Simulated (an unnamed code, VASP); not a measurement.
# Cross-check of ZrS2 between VASP and the unnamed code, part 2 of 2

Wanted: the spread between two codes on one cell, functional and k mesh. Of the first pair: The structure shown is the start of the unnamed-code relaxation below; VASP solves that cell, so the two are compared at the walk's first step.

VASP 6.6.1 and the unnamed code.

So far: The starting structure; the unnamed code: relaxation, r2SCAN with D3(BJ); VASP: single point, r2SCAN with D3(BJ), start cell, pair 1.

### 3. VASP: single point, r2SCAN with D3(BJ), start cell, pair 1 (continued)

Level of this step: r2SCAN with D3(BJ); plane waves and PAW (S, Zr_sv) (VASP).

Numbers of over 12 decimals in the logs are rounded to 6 here.

OUTCAR, selected parts (step 3):

```text
ion  position               nearest neighbor table
   1  0.333  0.667  0.000-   3 2.64   3 2.64   3 2.64
   2  0.667  0.333  0.497-   3 2.64   3 2.64   3 2.64
   3  0.000  0.000  0.249-   2 2.64   1 2.64   1 2.64   2 2.64   2 2.64   1 2.64

  LATTYP: Found a hexagonal cell.
 ALAT       =     3.8300000000
 C/A-ratio  =     1.5221932115

 Subroutine GETGRP returns: Found 12 space group operations
 (whereof  6 operations were pure point group operations)

The static configuration has the point symmetry C_3v.
 The point group associated with its full space group is D_3d.

 Found     35 irreducible k-points:

   k-points           NKPTS =     35   k-points in BZ     NKDIM =     35   number of bands    NBANDS=     18

   dimension x,y,z NGX =    28 NGY =   28 NGZ =   40
   dimension x,y,z NGXF=    56 NGYF=   56 NGZF=   80

   ENCUT  =  440.0 eV  32.34 Ry    5.69 a.u.   6.55  6.55  9.97*2*pi/ulx,y,z

   NELECT =      24.0000    total number of electrons

 k-points in reciprocal lattice and weights: Automatic mesh
   0.00000000  0.00000000  0.00000000       0.004
   0.12500000  0.00000000  0.00000000       0.023
   0.25000000  0.00000000  0.00000000       0.023
   0.37500000  0.00000000  0.00000000       0.023
   0.50000000  0.00000000  0.00000000       0.012
   0.12500000  0.12500000  0.00000000       0.023
   0.25000000  0.12500000  0.00000000       0.047
   0.37500000  0.12500000  0.00000000       0.047
   0.25000000  0.25000000  0.00000000       0.023
[...]
0.25000000  0.25000000  0.50000000       0.023
   0.37500000  0.25000000  0.50000000       0.023

 average (electrostatic) potential at core
       1 -89.4760       2 -89.4760       3 -86.0282

 E-fermi :   4.4746

 k-point     1 :       0.0000    0.0000    0.0000
  band No.  band energies     occupation
    ...
      8       0.8698      2.00000
      9       0.8698      2.00000
     10       3.4402      2.00000
     11       3.4402      2.00000
     12       3.8905      2.00000
     13       5.4410      0.00000
     14       5.4410      0.00000
     15       6.3289      0.00000
     16       8.5024      0.00000
     17       8.5024      0.00000
    ...

 k-point     2 :       0.1250    0.0000    0.0000
  band No.  band energies     occupation
    ...
      8       0.8056      2.00000
      9       0.9542      2.00000
     10       2.6334      2.00000
     11       3.1104      2.00000
     12       3.8067      2.00000
     13       5.5308      0.00000
     14       5.8274      0.00000
     15       6.4518      0.00000
     16       8.2653      0.00000
     17       8.4662      0.00000
    ...

 k-point     3 :       0.2500    0.0000    0.0000
  band No.  band energies     occupation
    ...
      8       0.7730      2.00000
      9       1.1387      2.00000
     10       1.3197      2.00000
     11       2.6120      2.00000
     12       3.3138      2.00000
     13       5.4017      0.00000
     14       6.3991      0.00000
     15       6.7706      0.00000
     16       8.4879      0.00000
     17       8.5945      0.00000
    ...

 Edisp (eV)   -0.45677

  Total      -4.29495    -4.29495    -2.39855     0.00000     0.00000     0.00000
  in kB     -92.91212   -92.91210   -51.88740     0.00000     0.00000     0.00000
  external pressure =      -79.24 kB  Pullay stress =        0.00 kB

  energy-cutoff  :      440.00
  volume of cell :       74.06
      direct lattice vectors                 reciprocal lattice vectors
     3.830000000  0.000000000  0.000000000     0.261096606  0.150744209  0.000000000
    -1.915000000  3.316877000  0.000000000     0.000000000  0.301488418  0.000000000
     0.000000000  0.000000000  5.830000000     0.000000000  0.000000000  0.171526587

 POSITION                                       TOTAL-FORCE (eV/Angst)
 -----------------------------------------------------------------------------------
     -0.00000      2.21125      0.00000        -0.000000     -0.000000      0.841400
      1.91500      1.10563      2.90000         0.000000     -0.000000     -0.841400
      0.00000      0.00000      1.45000        -0.000000      0.000000     -0.000000
 -----------------------------------------------------------------------------------
    total drift:                                0.000000     -0.000512      0.000026

  FREE ENERGIE OF THE ION-ELECTRON SYSTEM (eV)
  ---------------------------------------------------
  free  energy   TOTEN  =       -44.4512649322 eV

  energy  without entropy=      -44.4512649322  energy(sigma->0) =      -44.45126493

 total charge
# of ion       s       p       d       tot
------------------------------------------
    1        1.332   2.409   0.000   3.740
    2        1.332   2.409   0.000   3.740
    3        2.153   6.005   1.280   9.437
--------------------------------------------------
tot          4.816  10.822   1.280  16.918

[... 3 further parts left out ...]
```

The run ends at a pressure of -7.92 GPa, with forces up to 0.84 eV/Å.

### 4. Side by side

Known differences besides the potentials themselves: VASP keeps PBE cores, the unnamed code makes them for the functional; fixed occupations in the unnamed code, narrow Gaussian smearing in VASP; the cutoff is 500 eV in the unnamed code and 440 eV in VASP. Total energies have different zeros and are not compared.

Forces (eV/Å; atoms numbered as in POSCAR):

```csv
atom,"unnamed code x, y, z","VASP x, y, z"
S1,"0.000, 0.000, 0.843","0.000, 0.000, 0.841"
S2,"0.000, 0.000, -0.843","0.000, 0.000, -0.841"
Zr3,"0.000, 0.000, 0.000","0.000, 0.000, 0.000"
```

The forces differ by 0.9 meV/Å r.m.s., which is 0.2 % of the r.m.s. force of 0.397 eV/Å (both taken over all components).

### 5. The unnamed code: relaxation, r2SCAN with D3(BJ)

This run makes the geometry at which the two programs are then compared. The cell compared in this pair holds 72.64 Å³, against 74.06 Å³ for the pair before.

The structure compared here is the end of the unnamed-code relaxation.

This is the run of step 2 again, met here at its other cell.

### 6. VASP: single point, r2SCAN with D3(BJ), cell relaxed in part, pair 2

The same cell, functional and mesh now go to VASP, with its own data sets.

INCAR

```
SYSTEM = ZrS2
PREC = Accurate
ENCUT = 550
EDIFF = 1E-06
NELM = 120
ISMEAR = 0
SIGMA = 0.01
LREAL = .FALSE.
ALGO = Normal
METAGGA = R2SCAN
IVDW = 12
VDW_S6 = 1
VDW_S8 = 0.78981345
VDW_A1 = 0.49484001
VDW_A2 = 5.73083694
LASPH = .TRUE.
NBANDS = 18
LORBIT = 11
LWAVE = .FALSE.
LCHARG = .FALSE.
ISIF = 2
GGA_COMPAT = .FALSE.
EFERMI = MIDGAP
LMIXTAU = .TRUE.
```

POSCAR

```
ZrS2
1.0
    3.8300000000      0.0000000000      0.0000000000
   -1.9150000000      3.3168772965      0.0000000000
    0.0000000000      0.0000000000      5.7183728588
S Zr
2 1
Direct
    0.3333333333      0.6666666667      0.0100776701
    0.6666666667      0.3333333333      0.4873494311
    0.0000000000      0.0000000000      0.2487135506
```

KPOINTS

```
Automatic mesh
0
Gamma
8 8 4
0 0 0
```

Potentials, in the order of the species: S and Zr_sv (PBE family, release 64).

The run is started by

```bash
mpirun -np 1 vasp_std
```

Log:

```text
[banner, memory and clock lines left out]
running    1 mpi-ranks, on    1 nodes
[...]
[... a notice as in an earlier step ...]

 LDA part: xc-table for (None), standard interpolation
 POSCAR, INCAR and KPOINTS ok, starting setup
[...]
entering main loop
       N       E                     dE             d eps       ncg     rms          rms(c)
DAV:   1     0.146430640699E+03    0.14643E+03   -0.12500E+04  1260   0.129E+03
DAV:   2    -0.406718441845E+02   -0.18710E+03   -0.18353E+03  1624   0.307E+02
DAV:   3    -0.540072385943E+02   -0.13335E+02   -0.13270E+02  2194   0.687E+01
DAV:   4    -0.544562264047E+02   -0.44899E+00   -0.44775E+00  1842   0.120E+01
[...]
DAV:  19    -0.440562382367E+02   -0.37873E-05   -0.25600E-06  1324   0.167E-02    0.271E-03
DAV:  20    -0.440562398856E+02   -0.16489E-05   -0.52623E-07   780   0.776E-03    0.237E-03
DAV:  21    -0.440562394332E+02    0.45247E-06   -0.15957E-07   690   0.412E-03
   1 F= -.44521695E+02 E0= -.44521695E+02  d E =0.000000E+00
```

From OUTCAR (step 6):

```text
 Edisp (eV)   -0.46546

  Total      -2.83934    -2.83934     0.00073     0.00000     0.00000     0.00000
  in kB     -62.62215   -62.62215     0.01603     0.00000     0.00000     0.00000
  external pressure =      -41.74 kB  Pullay stress =        0.00 kB

 POSITION                                       TOTAL-FORCE (eV/Angst)
 -----------------------------------------------------------------------------------
     -0.00000      2.21125      0.05763        -0.000000      0.000000     -0.002526
      1.91500      1.10563      2.78685         0.000000     -0.000000      0.002526
      0.00000      0.00000      1.42224         0.000000      0.000000     -0.000000
 -----------------------------------------------------------------------------------
    total drift:                               -0.000000     -0.000000     -0.000004

  FREE ENERGIE OF THE ION-ELECTRON SYSTEM (eV)
  ---------------------------------------------------
  free  energy   TOTEN  =       -44.5216951487 eV

  energy  without entropy=      -44.5216951487  energy(sigma->0) =      -44.52169515

[... 1 part as in an earlier step ...]

[... 2 further parts left out ...]
[key lines of the parts left out:]
E-fermi :   4.7404
```

The run ends at a pressure of -4.17 GPa, with forces up to 0.0025 eV/Å.

### 7. Side by side

What differs besides the data sets and the points named for the pairs above, as far as they apply: the cutoff is 500 eV in the unnamed code and 550 eV in VASP; the unnamed code's pressure holds a Pulay correction, VASP's none. Total energies have different zeros and are not compared.

The two programs side by side:

```csv
quantity,unnamed code,VASP,difference
pressure (GPa),-4.14,-4.17,+0.04
gap on the k mesh (eV),1.355,1.355,-0.001
```

The largest component of a force difference here is 3 meV/Å. A gap on the mesh is an upper bound, since the band edges may lie between its points.

### 8. Outcome

| Property | Result |
| --- | --- |
| r.m.s. force difference (single point, r2SCAN with D3(BJ), start cell, pair 1) | 0.23 % of the r.m.s. force |
| difference in gap on the k mesh (single point, r2SCAN with D3(BJ), cell relaxed in part, pair 2) | -6.2e-4 eV |

In words: The r.m.s. force difference is 0.23 % of the r.m.s. force (single point, r2SCAN with D3(BJ), start cell, pair 1), within the 3 % picked in this series as the mark of a large difference. Such differences can come from data sets, numerical settings and the points named under the comparisons, not from the functional's error against experiment.

[Lines on the potential files, build, host, timing and source positions are cut from VASP's logs without a mark.]

[Logs are printed without paths, hosts, clocks, repeated set-up lines and the standing remarks that a program may print on its own settings, such as how far it seeks lower states.]

[Hosts, paths, dates, database ids (printed as entryN), source tags and the programs' standing remarks are cut or masked in the printed files.]

[VASP runs that did not converge can be left out without a line of their own.]
